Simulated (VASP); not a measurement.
# CdAu (Fm-3m) in VASP: further runs

CdAu is run at these levels: PBEsol; tasks: single point.

Everything below comes from runs of VASP 6.6.1. Logs are shortened: lines on timing, memory, paths and dates and some standing lists are left out, and cuts for length are marked.

### 1 The cell of the first run

The structure is cubic, space group Fm-3m (No. 225). The conventional cell has a = 4.985 Å, b = 4.985 Å, c = 4.985 Å, α = 90.00°, β = 90.00°, γ = 90.00°. Within 3.3 Å of Cd (site symmetry m-3m) lie 6 Au at 2.49 Å. Au (site symmetry m-3m) has 6 Cd at 2.49 Å within 3.3 Å.

### 2 Single point, PBEsol

Input file INCAR:

```
  PREC = Accurate
  ENCUT = 520
  EDIFF = 1E-6
  ISMEAR = 0
  SIGMA = 0.1
  LREAL = F
  LASPH = T
  NELM = 100
  ALGO = Normal
  ISIF = 2
  LWAVE = F
  LCHARG = F
  GGA = PS
  NBANDS = 18
```

Input file KPOINTS:

```
regular mesh
0
Gamma
  7 7 7
```

Input file POSCAR:

```
CdAu
1.0
    0.0000000000      2.4926458865      2.4926458865
    2.4926458865      0.0000000000      2.4926458865
    2.4926458865      2.4926458865      0.0000000000
Cd Au
1 1
Direct
    0.0000000000      0.0000000000      0.0000000000
    0.5000000000      0.5000000000      0.5000000000
```

Potentials or basis: VASP PAW PBE potentials, release 64 (Cd, Au).

Run with:

```
cat potpaw_PBE.64/Cd/POTCAR potpaw_PBE.64/Au/POTCAR > POTCAR
mpirun -np 1 vasp_std > vasp.out
```

OUTCAR:

```text
PREC = Accurate
   ENCUT = 520
   EDIFF = 1E-6
   ISMEAR = 0
   LREAL = F
   LASPH = T
   NELM = 100
   ISIF = 2
   GGA = PS

 ion  position               nearest neighbor table
   1  0.000  0.000  0.000-   2 2.49   2 2.49   2 2.49   2 2.49   2 2.49   2 2.49
   2  0.500  0.500  0.500-   1 2.49   1 2.49   1 2.49   1 2.49   1 2.49   1 2.49

  LATTYP: Found a face centered cubic cell.
 ALAT       =     4.9852917730

  Lattice vectors:

 A1 = (   0.0000000000,   2.4926458865,   2.4926458865)
 A2 = (   2.4926458865,   0.0000000000,   2.4926458865)
 A3 = (   2.4926458865,   2.4926458865,   0.0000000000)

Analysis of symmetry for initial positions (statically):
=====================================================================
 Subroutine PRICEL returns:
 Original cell was already a primitive cell.

 Routine SETGRP: Setting up the symmetry group for a
 face centered cubic supercell.

 Subroutine GETGRP returns: Found 48 space group operations
 (whereof 48 operations were pure point group operations)
 out of a pool of 48 trial point group operations.

The static configuration has the point symmetry O_h .

Analysis of symmetry for dynamics (positions and initial velocities):
=====================================================================
 Subroutine PRICEL returns:
 Original cell was already a primitive cell.

 Routine SETGRP: Setting up the symmetry group for a
 face centered cubic supercell.

 Subroutine GETGRP returns: Found 48 space group operations
 (whereof 48 operations were pure point group operations)
 out of a pool of 48 trial point group operations.

The dynamic configuration has the point symmetry O_h .

 Subroutine INISYM returns: Found 48 space group operations
 (whereof 48 operations are pure point group operations),
 and found     1 'primitive' translations

----------------------------------------------------------------------------------------

                                     Primitive cell

  volume of cell :      30.9750

  direct lattice vectors                    reciprocal lattice vectors
     0.000000000  2.492645887  2.492645887    -0.200590065  0.200590065  0.200590065
     2.492645887  0.000000000  2.492645887     0.200590065 -0.200590065  0.200590065
     2.492645887  2.492645887  0.000000000     0.200590065  0.200590065 -0.200590065

  length of vectors
     3.525133619  3.525133619  3.525133619     0.347432184  0.347432184  0.347432184

  position of ions in fractional coordinates (direct lattice)
     0.000000000  0.000000000  0.000000000
     0.500000000  0.500000000  0.500000000

  ion indices of the primitive-cell ions
   primitive index   ion index
                 1           1
                 2           2

----------------------------------------------------------------------------------------

 KPOINTS: regular mesh

Automatic generation of k-mesh.
 Grid dimensions read from file:
 generate k-points for:    7    7    7

 Generating k-lattice:

  Cartesian coordinates                     Fractional coordinates (reciprocal lattice)
    -0.028655724  0.028655724  0.028655724     0.142857143  0.000000000  0.000000000
     0.028655724 -0.028655724  0.028655724     0.000000000  0.142857143  0.000000000
     0.028655724  0.028655724 -0.028655724     0.000000000  0.000000000  0.142857143

  Length of vectors
     0.049633169  0.049633169  0.049633169

  Shift w.r.t. Gamma in fractional coordinates (k-lattice)
     0.000000000  0.000000000  0.000000000

 Subroutine IBZKPT returns following result:
 ===========================================

 Found     20 irreducible k-points:

 Following reciprocal coordinates:
            Coordinates               Weight
  0.000000  0.000000  0.000000      1.000000
  0.142857  0.000000  0.000000      8.000000
  0.285714  0.000000  0.000000      8.000000
  0.428571  0.000000  0.000000      8.000000
  0.142857  0.142857  0.000000      6.000000
  0.285714  0.142857  0.000000     24.000000
[... 12 lines left out ...]
 -0.428571  0.428571  0.142857     24.000000
 -0.285714  0.428571  0.142857     24.000000
   k-points           NKPTS =     20   k-points in BZ     NKDIM =     20   number of bands    NBANDS=     18
   number of dos      NEDOS =    301   number of ions     NIONS =      2
   total plane-waves  NPLWV =  21952
   dimension x,y,z NGX =    28 NGY =   28 NGZ =   28
   dimension x,y,z NGXF=    56 NGYF=   56 NGZF=   56
   ions per type =               1   1
   NGX,Y,Z   is equivalent  to a cutoff of  13.20, 13.20, 13.20 a.u.
   NGXF,Y,Z  is equivalent  to a cutoff of  26.41, 26.41, 26.41 a.u.
 SYSTEM =  unknown system
   PREC   = accura    normal or accurate (medium, high low for compatibility)
   ISTART =      0    job   : 0-new  1-cont  2-samecut
   ICHARG =      2    charge: 1-file 2-atom 10-const
   ISPIN  =      1    spin polarized calculation?
   LNONCOLLINEAR =      F non collinear calculations
   LSORBIT =      F    spin-orbit coupling
   LASPH  =      T    aspherical Exc in radial PAW
   ENCUT  =  520.0 eV  38.22 Ry    6.18 a.u.   6.55  6.55  6.55*2*pi/ulx,y,z
   NELM   =    100;   NELMIN=  2; NELMDL= -5     # of ELM steps
   EDIFF  = 0.1E-05   stopping-criterion for ELM
   LREAL  =      F    real-space projection
   EDIFFG = 0.1E-04   stopping-criterion for IOM
   NSW    =      0    number of steps for IOM
   IBRION =     -1    ionic relax: 0-MD 1-quasi-New 2-CG
   NFREE  =      0    steps in history (QN), initial steepest desc. (CG)
   ISIF   =      2    stress and relaxation
   ISYM   =      2    0-nonsym 1-usesym 2-fastsym
   POTIM  = 0.5000    time-step for ionic-motion
   TEBEG  =    0.0;   TEEND  =   0.0 temperature during run
   PSTRESS=    0.0 pullay stress
   NELECT =      23.0000    total number of electrons
   NUPDOWN=      -1.0000    fix difference up-down
   EMIN   =  10.00;   EMAX   =-10.00  energy-range for DOS
   EFERMI =   0.00;   METHOD = LEGACY
   ISMEAR =     0;   SIGMA  =   0.10  broadening in eV -4-tet -1-fermi 0-gaus
   EFERMI_NEDOS =   21; number of points for ismear=-14 and -15
   IALGO  =     38    algorithm
   IMIX   =      4    mixing-type and parameters
     AMIX     =   0.40;   BMIX     =  1.00
     AMIX_MAG =   1.60;   BMIX_MAG =  1.00
  volume/ion in A,a.u.               =      15.49       104.51
  Fermi-wavevector in a.u.,A,eV,Ry     =   1.482450  2.801425 29.900971  2.197659
  Thomas-Fermi vector in A             =   2.596235
   LORBIT       =      0    0 simple, 1 ext, 2 COOP (PROOUT), +10 PAW based schemes
   GGA     = PS    functional components
   LHFCALC =     F    Hartree Fock is set to
   AEXX    =    0.0000 exact exchange contribution
   IVDW    =     0    specifies the selected vdW correction
   LEPSILON=     F    determine dielectric tensor
   LRPA    =     F    only Hartree local field effects (RPA)
 non-spin polarized calculation
 Gauss-broadening in eV      SIGMA  =   0.10
  energy-cutoff  :      520.00
  volume of cell :       30.98
 maximum number of plane-waves:       869
 NGX is ok and might be reduce to    28
   NGX = 13   NGY = 13   NGZ = 13

 number of electron      22.9999996 magnetization

 Free energy of the ion-electron system (eV)
  ---------------------------------------------------
  ext. energy  EPLUGINS =         0.00000000
  ---------------------------------------------------
  free energy    TOTEN  =        -3.50044404 eV

  energy without entropy =       -3.49624840  energy(sigma->0) =       -3.49834622

 E-fermi :   8.9650     XC(G=0): -13.1762

 val. band max:        7.9910977000   @ k =  -0.4286   0.4286   0.0000
 cond. band min:       9.0073066864   @ k =  -0.2857   0.1429   0.0000
 fundamental gap:      1.0162089864
 Fermi energy:         8.9650237343

 k-point     1 :       0.0000    0.0000    0.0000
  band No.  band energies     occupation
      1      -3.0346      2.00000
      2      -2.6769      2.00000
      3      -2.6769      2.00000
      4      -1.9843      2.00000
      5      -1.9843      2.00000
      6      -1.9843      2.00000
[... 10 lines left out ...]
     17      22.7136      0.00000
     18      22.7136      0.00000

 k-point     2 :       0.1429    0.0000    0.0000
  band No.  band energies     occupation
      1      -2.5814      2.00000
      2      -2.5058      2.00000
      3      -2.5058      2.00000
      4      -1.9344      2.00000
      5      -1.8403      2.00000
      6      -1.8403      2.00000
[... 10 lines left out ...]
     17      21.9091      0.00000
     18      21.9091      0.00000

 k-point     3 :       0.2857    0.0000    0.0000
  band No.  band energies     occupation
      1      -2.0593      2.00000
      2      -2.0593      2.00000
      3      -1.8669      2.00000
      4      -1.4694      2.00000
      5      -1.4694      2.00000
      6      -1.2385      2.00000
[... 10 lines left out ...]
     17      20.5814      0.00000
     18      20.5814      0.00000

 k-point     4 :       0.4286    0.0000    0.0000
  band No.  band energies     occupation
      1      -1.7059      2.00000
      2      -1.6233      2.00000
      3      -1.6233      2.00000
      4      -1.0560      2.00000
      5      -1.0560      2.00000
      6       0.1975      2.00000
[... 291 lines left out ...]
      4      -1.4014      2.00000
      5      -0.9717      2.00000
      6       1.1565      2.00000
[... 10 lines left out ...]
     17      22.9652      0.00000
     18      25.3517      0.00000

 k-point    19 :      -0.4286    0.4286    0.1429
  band No.  band energies     occupation
      1      -2.3485      2.00000
      2      -2.2538      2.00000
      3      -1.9601      2.00000
      4      -1.1295      2.00000
      5      -0.8402      2.00000
      6       0.4870      2.00000
[... 10 lines left out ...]
     17      23.4968      0.00000
     18      25.8820      0.00000

 k-point    20 :      -0.2857    0.4286    0.1429
  band No.  band energies     occupation
      1      -2.3102      2.00000
      2      -1.8628      2.00000
      3      -1.7355      2.00000
      4      -1.4890      2.00000
      5      -0.8487      2.00000
      6       0.9871      2.00000
[... 10 lines left out ...]
     17      22.7665      0.00000
     18      23.8116      0.00000

------------------------ aborting loop because EDIFF is reached ----------------------------------------

  FORCE on cell =-STRESS in cart. coord.  units (eV):
  Direction    XX          YY          ZZ          XY          YZ          ZX
  --------------------------------------------------------------------------------------
  -------------------------------------------------------------------------------------
  Total       12.0857691     12.0857691     12.0857691      0.0000000     -0.0000000      0.0000000
  in kB      625.1340021    625.1340021    625.1340021      0.0000000     -0.0000000      0.0000000
  external PRESSURE =     625.1340021 kB  Pullay stress =       0.0000000 kB

 VOLUME and BASIS-vectors are now :
 -----------------------------------------------------------------------------
  energy-cutoff  :      520.00
  volume of cell :       30.98
      direct lattice vectors                 reciprocal lattice vectors
     0.000000000  2.492645887  2.492645887    -0.200590065  0.200590065  0.200590065
     2.492645887  0.000000000  2.492645887     0.200590065 -0.200590065  0.200590065
     2.492645887  2.492645887  0.000000000     0.200590065  0.200590065 -0.200590065

 POSITION                                       TOTAL-FORCE (eV/Angst)
 -----------------------------------------------------------------------------------
      0.00000      0.00000      0.00000        -0.000000     -0.000000      0.000000
      2.49265      2.49265      2.49265         0.000000      0.000000     -0.000000
 -----------------------------------------------------------------------------------
    total drift:                                0.000000      0.000000      0.000000

  FREE ENERGIE OF THE ION-ELECTRON SYSTEM (eV)
  ---------------------------------------------------
  free  energy   TOTEN  =        -3.5004440385 eV

  energy  without entropy=       -3.4962484013  energy(sigma->0) =       -3.49834622
```

Wall time 24 s (1 thread of Intel Xeon 6975P-C, shared host); peak memory 0.16 GiB.

Results:

- Free energy: -3.5004 eV
- Pressure: 62.5 GPa

Caveat: the PAW data sets were made with another functional, which shifts forces and pressure a little; spin-orbit coupling is left out, which moves the levels of the heavy elements.

### 3 Single point, PBEsol

This run uses another cell than the first one, of 16.49 Å³/atom, 1.065 times its volume.

INCAR, as its differences from that of step 2:

```diff
@@ -7,3 +7,3 @@
   LASPH = T
-  NELM = 100
+  NELM = 80
   ALGO = Normal
```

Input file KPOINTS:

```
Automatic mesh
0
Gamma
  7 7 7
```

Input file POSCAR:

```
CdAu
1.0
    0.0000000000      2.5453156364      2.5453156364
    2.5453156364      0.0000000000      2.5453156364
    2.5453156364      2.5453156364      0.0000000000
Cd Au
1 1
Direct
    0.0000000000      0.0000000000      0.0000000000
    0.5000000000      0.5000000000      0.5000000000
```

Potentials or basis: VASP PAW PBE potentials, release 64 (Cd, Au).

Run with:

```
cat potpaw_PBE.64/Cd/POTCAR potpaw_PBE.64/Au/POTCAR > POTCAR
mpirun -np 1 vasp_std > vasp.out
```

Wall time 25 s (1 thread of Intel Xeon 6975P-C, shared host); peak memory 0.16 GiB.

The run converged. Its results:

| Quantity | Value |
| --- | --- |
| Free energy | -4.1472 eV |
| Pressure | 41.8 GPa |

Levels at points of the mesh, in eV from the Fermi level:
| k point | band 8 | band 9 | band 10 | band 11 | band 12 | band 13 | band 14 | band 15 |
| --- | --- | --- | --- | --- | --- | --- | --- | --- |
| (0.00, 0.00, 0.00) | -4.98 | -4.98 | -3.85 | -3.85 | 7.09 | 7.09 | 7.09 | 8.20 |

Caveat: the PAW data sets were made with another functional, which shifts forces and pressure a little; spin-orbit coupling is left out, which moves the levels of the heavy elements.

### 4 Single point, PBEsol

This run uses another cell than the first one, of 17.99 Å³/atom, 1.161 times its volume.

Input file INCAR:

```
SYSTEM = CdAu
PREC = Accurate
ENCUT = 520
EDIFF = 1E-6
ISMEAR = 0
SIGMA = 0.1
LREAL = .False.
LASPH = .True.
NELM = 60
ALGO = Normal
ISIF = 2
LWAVE = .False.
LCHARG = .False.
GGA = PS
NBANDS = 18
```

Input file KPOINTS:

```
regular mesh
0
Gamma
  7 7 7
  0 0 0
```

Input file POSCAR:

```
CdAu
1.0
    0.0000000000      2.6201200248      2.6201200248
    2.6201200248      0.0000000000      2.6201200248
    2.6201200248      2.6201200248      0.0000000000
Cd Au
1 1
Direct
    0.0000000000      0.0000000000      0.0000000000
    0.5000000000      0.5000000000      0.5000000000
```

Run with:

```
cat potpaw_PBE.64/Cd/POTCAR potpaw_PBE.64/Au/POTCAR > POTCAR
mpirun -np 1 vasp_std > vasp.out
```

Wall time 25 s (1 thread of Intel Xeon 6975P-C, shared host); peak memory 0.16 GiB.

It converged, with:

- Free energy: -4.7220 eV
- Pressure: 21.2 GPa

Levels at points of the mesh, in eV from the Fermi level:
| k point | band 8 | band 9 | band 10 | band 11 | band 12 | band 13 | band 14 | band 15 |
| --- | --- | --- | --- | --- | --- | --- | --- | --- |
| (0.00, 0.00, 0.00) | -4.59 | -4.59 | -3.69 | -3.69 | 6.83 | 6.83 | 6.83 | 8.58 |

Caveat: the PAW data sets were made with another functional, which shifts forces and pressure a little; spin-orbit coupling is left out, which moves the levels of the heavy elements.

[end of part 1 of 2]
